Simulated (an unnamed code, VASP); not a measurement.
**SiSe2 in two plane-wave programs**

Aim: how closely do two programs agree when they are given the same cell, functional and k mesh? The cell is taken from a series of runs on this material, whose earlier steps may have relaxed, scaled, displaced or heated it; both programs get it as it stands.

Program: the unnamed code. Level of theory: plane waves, with VASP 6.6.1 beside it; PBE. Results are calculated unless marked as measured.

## (1) Set-up

The cell holds 3 atoms: 1 Si and 2 Se. Cell: a = 3.470 Å, b = 3.470 Å, c = 30.460 Å, α = 90.0°, β = 90.0°, γ = 120.0°. Vacuum lies along c.

Coordinates:

```cif
data_structure
_symmetry_space_group_name_H-M 'P 1'
_symmetry_Int_Tables_number 1
_cell_length_a 3.4703
_cell_length_b 3.4703
_cell_length_c 30.4600
_cell_angle_alpha 90.000
_cell_angle_beta 90.000
_cell_angle_gamma 120.000
_cell_volume 317.68
loop_
_atom_site_label
_atom_site_type_symbol
_atom_site_fract_x
_atom_site_fract_y
_atom_site_fract_z
_atom_site_occupancy
Si1 Si 0.33333 0.66667 0.32830 1
Se2 Se 0.66667 0.33333 0.38049 1
Se3 Se 0.66667 0.33333 0.27610 1
```

## (2) VASP: zone-centre phonons, PBE

Second derivatives magnify differences that forces hide, and they need a tight electronic threshold.

Lines of VASP's logs that name or quote its potential files are left out.

File INCAR:

```
SYSTEM = SiSe2
PREC = Accurate
ENCUT = 500
EDIFF = 1E-08
NELM = 120
ISMEAR = 1
SIGMA = 0.2
LREAL = .FALSE.
ALGO = Normal
GGA = PE
NBANDS = 14
LORBIT = 11
LWAVE = .FALSE.
LCHARG = .FALSE.
ISIF = 2
IBRION = 8
LASPH = .TRUE.
GGA_COMPAT = .FALSE.
NELMDL = -8
KPAR = 2
```

File POSCAR:

```
SiSe2
1.0
    3.4702728396      0.0000000000      0.0000000000
   -1.7351364198      3.0053444372      0.0000000000
    0.0000000000      0.0000000000     30.4600000000
Si Se
1 2
Direct
    0.3333333333      0.6666666667      0.3282994091
    0.6666666666      0.3333333334      0.3804941270
    0.6666666666      0.3333333334      0.2761046912
```

File KPOINTS:

```
Automatic mesh
0
Gamma
15 15 1
0 0 0
```

The projector-augmented-wave data sets are Si and Se (PBE family, release 64).

The run is started by

```sh
> mpirun -np 2 vasp_std
```

Numbers of over 12 decimals in the logs are rounded to 6 here.

The log of the run:

```text
[banner, memory and clock lines left out]
running    2 mpi-ranks, on    1 nodes
 distrk:  each k-point on    1 cores,    2 groups
 distr:  one band on    1 cores,    1 groups

 POSCAR found type information on POSCAR SiSe
 POSCAR found :  2 types and       3 ions
 LDA part: xc-table for (Slater+PW92), standard interpolation
 POSCAR, INCAR and KPOINTS ok, starting setup
 FFT: planning ... GRIDC
 FFT: planning ... GRID_SOFT
 FFT: planning ... GRID
 WAVECAR not read
 entering main loop
       N       E                     dE             d eps       ncg     rms          rms(c)
DAV:   1     0.120064758686E+03    0.12006E+03   -0.43757E+03   756   0.738E+02
DAV:   2     0.175255458587E+01   -0.11831E+03   -0.11038E+03  1332   0.132E+02
DAV:   3    -0.119657619020E+02   -0.13718E+02   -0.13427E+02  1026   0.588E+01
DAV:   4    -0.123526953298E+02   -0.38693E+00   -0.38343E+00  1010   0.118E+01
DAV:   5    -0.123613964869E+02   -0.87012E-02   -0.86980E-02   986   0.175E+00
DAV:   6    -0.123617336635E+02   -0.33718E-03   -0.33717E-03  1040   0.350E-01
DAV:   7    -0.123617490743E+02   -0.15411E-04   -0.15411E-04  1084   0.637E-02
DAV:   8    -0.123617494739E+02   -0.39962E-06   -0.39920E-06  1132   0.111E-02    0.540E+00
DAV:   9    -0.122241653207E+02    0.13758E+00   -0.14598E-01   930   0.213E+00    0.319E+00
DAV:  10    -0.121964670291E+02    0.27698E-01   -0.11859E-01   972   0.195E+00    0.401E-01
DAV:  11    -0.121962905059E+02    0.17652E-03   -0.97435E-03   948   0.598E-01    0.289E-01
DAV:  12    -0.121962494862E+02    0.41020E-04   -0.75223E-04  1068   0.178E-01    0.109E-01
DAV:  13    -0.121962871952E+02   -0.37709E-04   -0.18125E-04  1062   0.825E-02    0.360E-02
DAV:  14    -0.121963236218E+02   -0.36427E-04   -0.58084E-05   978   0.449E-02    0.158E-02
[...]
DAV:  21    -0.121964779117E+02   -0.22681E-05   -0.32989E-08   942   0.567E-04    0.280E-04
DAV:  22    -0.121964798626E+02   -0.19508E-05   -0.27418E-08   918   0.541E-04    0.143E-04
DAV:  23    -0.121964802546E+02   -0.39201E-06   -0.71988E-09   880   0.261E-04    0.140E-04
DAV:  24    -0.121964807370E+02   -0.48244E-06   -0.24360E-09   790   0.203E-04    0.927E-05
DAV:  25    -0.121964809300E+02   -0.19296E-06   -0.19963E-10   744   0.115E-04    0.104E-04
DAV:  26    -0.121964810327E+02   -0.10274E-06    0.42697E-10   726   0.812E-05    0.120E-05
DAV:  27    -0.121964810461E+02   -0.13382E-07    0.10586E-09   756   0.368E-05    0.798E-06
DAV:  28    -0.121964810548E+02   -0.86793E-08    0.11449E-09   636   0.205E-05
   1 F= -.12196481E+02 E0= -.12195793E+02  d E =-.206486E-02
 Linear response reoptimize wavefunctions to high precision
DAV:   1    -0.121964810564E+02   -0.16214E-08    0.11778E-09   696   0.105E-05
DAV:   2    -0.121964810564E+02   -0.18190E-10    0.11817E-09   726   0.468E-06
DAV:   3    -0.121964810564E+02   -0.12278E-10    0.11852E-09   654   0.194E-06
 Linear response DOF=           4
 Linear response progress:
  Degree of freedom:   1/  4
       N       E                     dE             d eps       ncg     rms          rms(c)
RMM:   1    -0.160792059626E-01   -0.16079E-01    0.51480E-03  7468   0.798E-01
RMM:   2    -0.144161033875E-01    0.16631E-02   -0.10303E-03  5128   0.193E-01    0.685E-02
RMM:   3    -0.143832616280E-01    0.32842E-04   -0.38303E-05  5125   0.378E-02    0.404E-02
RMM:   4    -0.143611500060E-01    0.22112E-04   -0.20554E-05  5080   0.301E-02    0.429E-03
RMM:   5    -0.143423247622E-01    0.18825E-04   -0.68861E-07  5446   0.563E-03    0.169E-03
RMM:   6    -0.143331645323E-01    0.91602E-05   -0.51784E-08  5554   0.205E-03    0.548E-04
RMM:   7    -0.143338809557E-01   -0.71642E-06   -0.28524E-08  5532   0.728E-04    0.991E-05
RMM:   8    -0.143337688140E-01    0.11214E-06   -0.21205E-09  5775   0.140E-04    0.314E-05
RMM:   9    -0.143338936531E-01   -0.12484E-06   -0.18713E-09  5622   0.627E-05    0.619E-06
RMM:  10    -0.143338688655E-01    0.24788E-07    0.58613E-09  5832   0.133E-05    0.352E-06
RMM:  11    -0.143338711263E-01   -0.22607E-08   -0.24542E-11  5582   0.858E-06    0.772E-07
 first order change of Fermi-energy  -0.48885E-04
 force on displaced ion       1 direction 1 :  -3.331  -0.001   0.000
 Linear response progress:
  Degree of freedom:   2/  4
       N       E                     dE             d eps       ncg     rms          rms(c)
RMM:   1    -0.337864760372E-01   -0.33786E-01    0.73222E-02  1928   0.103E+00
RMM:   2    -0.323232172902E-01    0.14633E-02   -0.21202E-03  1248   0.306E-01    0.119E-01
RMM:   3    -0.318870302116E-01    0.43619E-03   -0.46298E-04  1363   0.821E-02    0.792E-02
RMM:   4    -0.316949239228E-01    0.19211E-03   -0.96118E-05  1271   0.478E-02    0.430E-02
RMM:   5    -0.315993333142E-01    0.95591E-04   -0.46595E-05  1334   0.395E-02    0.901E-03
RMM:   6    -0.316187064245E-01   -0.19373E-04   -0.14373E-06  1333   0.818E-03    0.406E-03
RMM:   7    -0.316363733767E-01   -0.17667E-04   -0.14606E-06  1324   0.412E-03    0.564E-04
RMM:   8    -0.316361671913E-01    0.20619E-06   -0.20390E-07  1367   0.108E-03    0.327E-04
RMM:   9    -0.316358023288E-01    0.36486E-06   -0.60391E-08  1389   0.740E-04    0.988E-05
RMM:  10    -0.316360517244E-01   -0.24940E-06   -0.42644E-08  1359   0.310E-04    0.656E-05
RMM:  11    -0.316360213544E-01    0.30370E-07   -0.53717E-08  1419   0.353E-04    0.390E-05
RMM:  12    -0.316359111595E-01    0.11019E-06   -0.22889E-08  1438   0.118E-04    0.137E-05
RMM:  13    -0.316359605496E-01   -0.49390E-07   -0.67968E-08  1436   0.649E-05    0.173E-05
RMM:  14    -0.316359328868E-01    0.27663E-07   -0.38101E-08  1421   0.322E-05    0.129E-05
RMM:  15    -0.316359390656E-01   -0.61789E-08   -0.23794E-08  1435   0.168E-05    0.410E-06
 first order change of Fermi-energy  -0.43119E-05
 force on displaced ion       1 direction 3 :  -0.000   0.000 -11.115
 Linear response progress:
  Degree of freedom:   3/  4
       N       E                     dE             d eps       ncg     rms          rms(c)
RMM:   1    -0.739289493315E-01   -0.73929E-01    0.51344E-02  7427   0.157E+00
RMM:   2    -0.740846427491E-01   -0.15569E-03   -0.24879E-03  5044   0.296E-01    0.993E-02
RMM:   3    -0.743488032667E-01   -0.26416E-03   -0.12312E-04  5206   0.630E-02    0.550E-02
RMM:   4    -0.747911701220E-01   -0.44237E-03   -0.65662E-05  5226   0.454E-02    0.720E-03
RMM:   5    -0.747751077454E-01    0.16062E-04   -0.28374E-06  5542   0.968E-03    0.242E-03
RMM:   6    -0.747752208398E-01   -0.11309E-06   -0.91574E-08  5723   0.192E-03    0.113E-03
RMM:   7    -0.747834458667E-01   -0.82250E-05   -0.30509E-08  5311   0.950E-04    0.231E-04
RMM:   8    -0.747852646243E-01   -0.18188E-05   -0.38149E-08  5789   0.313E-04    0.567E-05
RMM:   9    -0.747850985159E-01    0.16611E-06   -0.30258E-08  5734   0.102E-04    0.186E-05
RMM:  10    -0.747851594131E-01   -0.60897E-07   -0.23759E-08  5902   0.330E-05    0.838E-06
RMM:  11    -0.747852692599E-01   -0.10985E-06   -0.11052E-08  5797   0.122E-05    0.391E-06
RMM:  12    -0.747852777976E-01   -0.85377E-08    0.11921E-08  5443   0.804E-06    0.536E-07
 first order change of Fermi-energy  -0.20944E-05
 force on displaced ion       2 direction 1 :   1.006   0.000  -0.000
 Linear response progress:
  Degree of freedom:   4/  4
       N       E                     dE             d eps       ncg     rms          rms(c)
RMM:   1    -0.124802112038E+00   -0.12480E+00    0.60623E-02  1662   0.158E+00
RMM:   2    -0.122634440757E+00    0.21677E-02   -0.31940E-03  1234   0.332E-01    0.110E-01
RMM:   3    -0.122434510949E+00    0.19993E-03   -0.23508E-04  1350   0.781E-02    0.600E-02
RMM:   4    -0.122371155007E+00    0.63356E-04   -0.72003E-05  1299   0.387E-02    0.346E-02
RMM:   5    -0.122376726780E+00   -0.55718E-05   -0.20714E-05  1355   0.244E-02    0.746E-03
RMM:   6    -0.122396638467E+00   -0.19912E-04   -0.74082E-07  1358   0.466E-03    0.228E-03
RMM:   7    -0.122403037670E+00   -0.63992E-05   -0.27070E-07  1354   0.230E-03    0.704E-04
RMM:   8    -0.122403746614E+00   -0.70894E-06   -0.82004E-08  1353   0.937E-04    0.371E-04
RMM:   9    -0.122407101447E+00   -0.33548E-05   -0.12483E-07  1379   0.103E-03    0.203E-04
RMM:  10    -0.122410793683E+00   -0.36922E-05   -0.13699E-07  1396   0.851E-04    0.923E-05
RMM:  11    -0.122411352868E+00   -0.55919E-06   -0.80472E-08  1443   0.371E-04    0.565E-05
RMM:  12    -0.122411410053E+00   -0.57185E-07   -0.17872E-07  1460   0.280E-04    0.273E-05
RMM:  13    -0.122411547332E+00   -0.13728E-06   -0.98705E-08  1449   0.140E-04    0.143E-05
RMM:  14    -0.122411619999E+00   -0.72667E-07    0.15328E-07  1470   0.964E-05    0.826E-06
RMM:  15    -0.122411630253E+00   -0.10254E-07   -0.35742E-08  1472   0.616E-05    0.434E-06
RMM:  16    -0.122411660348E+00   -0.30096E-07    0.13516E-08  1445   0.247E-05    0.340E-06
RMM:  17    -0.122411670986E+00   -0.10638E-07   -0.11494E-08  1390   0.188E-05    0.139E-06
RMM:  18    -0.122411679695E+00   -0.87088E-08    0.57803E-09  1294   0.960E-06    0.843E-07
 first order change of Fermi-energy   0.17468E+00
 force on displaced ion       2 direction 3 :   0.000  -0.000  -9.880
 Linear response finished
```

From OUTCAR (step 2):

```text
ion  position               nearest neighbor table
   1  0.333  0.667  0.328-   2 2.56   3 2.56   2 2.56   3 2.56   2 2.56   3 2.56
   2  0.667  0.333  0.380-   1 2.56   1 2.56   1 2.56
   3  0.667  0.333  0.276-   1 2.56   1 2.56   1 2.56

  LATTYP: Found a hexagonal cell.
 ALAT       =     3.4702728396
 C/A-ratio  =     8.7774078316

 Subroutine GETGRP returns: Found 12 space group operations
 (whereof  6 operations were pure point group operations)

The static configuration has the point symmetry C_3v.
 The point group associated with its full space group is D_3h.

 Found     27 irreducible k-points:

   k-points           NKPTS =     27   k-points in BZ     NKDIM =     27   number of bands    NBANDS=     14

   dimension x,y,z NGX =    28 NGY =   28 NGZ =  224
   dimension x,y,z NGXF=    56 NGYF=   56 NGZF=  448

   ENCUT  =  500.0 eV  36.75 Ry    6.06 a.u.   6.33  6.33 55.54*2*pi/ulx,y,z

   NELECT =      16.0000    total number of electrons

 k-points in reciprocal lattice and weights: Automatic mesh
   0.00000000  0.00000000  0.00000000       0.004
   0.06666667 -0.00000000  0.00000000       0.027
   0.13333333 -0.00000000  0.00000000       0.027
   0.20000000  0.00000000  0.00000000       0.027
   0.26666667 -0.00000000  0.00000000       0.027
   0.33333333 -0.00000000  0.00000000       0.027
   0.40000000 -0.00000000  0.00000000       0.027
   0.46666667 -0.00000000  0.00000000       0.027
   0.06666667  0.06666667  0.00000000       0.027
[...]
0.33333333  0.26666667  0.00000000       0.053
   0.33333333  0.33333333  0.00000000       0.009

 average (electrostatic) potential at core
       1 -93.9673       2 -61.5600       3 -61.5600

  Total       -0.6783026     -0.6783026      0.0576344      0.0000000      0.0000000      0.0000000
  in kB       -3.4209467     -3.4209467      0.2906729      0.0000000      0.0000000      0.0000000
  external PRESSURE =      -2.1837402 kB  Pullay stress =       0.0000000 kB

  energy-cutoff  :      500.00
  volume of cell :      317.68
      direct lattice vectors                 reciprocal lattice vectors
     3.470272840  0.000000000  0.000000000     0.288161780  0.166370281  0.000000000
    -1.735136420  3.005344437  0.000000000     0.000000000  0.332740563  0.000000000
     0.000000000  0.000000000 30.460000000     0.000000000  0.000000000  0.032829941

 POSITION                                       TOTAL-FORCE (eV/Angst)
 -----------------------------------------------------------------------------------
     -0.00000      2.00356     10.00000         0.000000     -0.000000     -0.000000
      1.73514      1.00178     11.58985        -0.000000     -0.000000      0.019616
      1.73514      1.00178      8.41015        -0.000000      0.000000     -0.019616
 -----------------------------------------------------------------------------------
    total drift:                                0.000000     -0.000000     -0.000003

 Eigenvectors and eigenvalues of the dynamical matrix
 ----------------------------------------------------

   1 f  =   10.673388 THz    67.062872 2PiTHz  356.025888 cm-1    44.141564 meV
             X         Y         Z           dx          dy          dz
     -0.000000  2.003563 10.000000     0.000000   -0.000000    0.921446
      1.735136  1.001781 11.589851    -0.000000    0.000000   -0.274715
      1.735136  1.001781  8.410149    -0.000000    0.000000   -0.274715

   2 f  =    6.630785 THz    41.662451 2PiTHz  221.179181 cm-1    27.422711 meV
             X         Y         Z           dx          dy          dz
     -0.000000  2.003563 10.000000     0.000000   -0.000000   -0.000000
      1.735136  1.001781 11.589851    -0.000000    0.000000   -0.707107
      1.735136  1.001781  8.410149    -0.000000    0.000000    0.707107

   3 f  =    5.843839 THz    36.717922 2PiTHz  194.929479 cm-1    24.168164 meV
             X         Y         Z           dx          dy          dz
     -0.000000  2.003563 10.000000     0.000005   -0.921254   -0.000000
      1.735136  1.001781 11.589851    -0.000002    0.275037    0.000000
      1.735136  1.001781  8.410149    -0.000002    0.275037   -0.000000

   4 f  =    5.843839 THz    36.717922 2PiTHz  194.929479 cm-1    24.168164 meV
             X         Y         Z           dx          dy          dz
     -0.000000  2.003563 10.000000    -0.921254   -0.000005    0.000000
      1.735136  1.001781 11.589851     0.275037    0.000002   -0.000000
      1.735136  1.001781  8.410149     0.275037    0.000002    0.000000

   5 f/i=    0.000806 THz     0.005062 2PiTHz    0.026871 cm-1     0.003332 meV
             X         Y         Z           dx          dy          dz
     -0.000000  2.003563 10.000000     0.000000   -0.000000    0.388505
      1.735136  1.001781 11.589851     0.000000   -0.000000    0.651561
      1.735136  1.001781  8.410149     0.000000   -0.000000    0.651561

   6 f/i=    0.002447 THz     0.015376 2PiTHz    0.081628 cm-1     0.010121 meV
             X         Y         Z           dx          dy          dz
     -0.000000  2.003563 10.000000    -0.242969   -0.303738   -0.000000
      1.735136  1.001781 11.589851    -0.406921   -0.508695   -0.000000
      1.735136  1.001781  8.410149    -0.406921   -0.508695   -0.000000

   7 f/i=    0.002447 THz     0.015376 2PiTHz    0.081628 cm-1     0.010121 meV
             X         Y         Z           dx          dy          dz
     -0.000000  2.003563 10.000000     0.303738   -0.242969   -0.000000
      1.735136  1.001781 11.589851     0.508695   -0.406921   -0.000000
      1.735136  1.001781  8.410149     0.508695   -0.406921   -0.000000

   8 f/i=    3.375951 THz    21.211725 2PiTHz  112.609603 cm-1    13.961805 meV
             X         Y         Z           dx          dy          dz
     -0.000000  2.003563 10.000000     0.000000   -0.000000   -0.000000
      1.735136  1.001781 11.589851    -0.707107    0.000002   -0.000000
      1.735136  1.001781  8.410149     0.707107   -0.000002   -0.000000

   9 f/i=    3.375951 THz    21.211725 2PiTHz  112.609603 cm-1    13.961805 meV
             X         Y         Z           dx          dy          dz
     -0.000000  2.003563 10.000000    -0.000000    0.000000   -0.000000
      1.735136  1.001781 11.589851     0.000002    0.707107   -0.000000
      1.735136  1.001781  8.410149    -0.000002   -0.707107   -0.000000

 ELASTIC MODULI CONTR FROM IONIC RELAXATION (kBar)
 Direction    XX          YY          ZZ          XY          YZ          ZX
 --------------------------------------------------------------------------------
 XX          -2.5297     -2.5251    -30.2420     -0.0000      0.0000     -0.0000
 YY          -2.5251     -2.5297    -30.2420     -0.0000      0.0000     -0.0000
 ZZ         -30.2420    -30.2420   -361.8687     -0.0000      0.0000     -0.0000
 XY          -0.0000     -0.0000     -0.0000     -0.0023      0.0000     -0.0000
 YZ           0.0000      0.0000      0.0000      0.0000      0.0000      0.0000
 ZX          -0.0000     -0.0000     -0.0000     -0.0000      0.0000     -0.0000
 --------------------------------------------------------------------------------
```

(Part 1 of 2 ends here.)

[Lines on the potential files, build, host, timing and source positions are cut from VASP's logs without a mark.]

[Logs are printed without paths, hosts, clocks, repeated set-up lines and the standing remarks that a program may print on its own settings, such as how far it seeks lower states.]

[Hosts, paths, dates, database ids (printed as entryN), source tags and the programs' standing remarks are cut or masked in the printed files.]

[VASP runs that did not converge can be left out without a line of their own.]
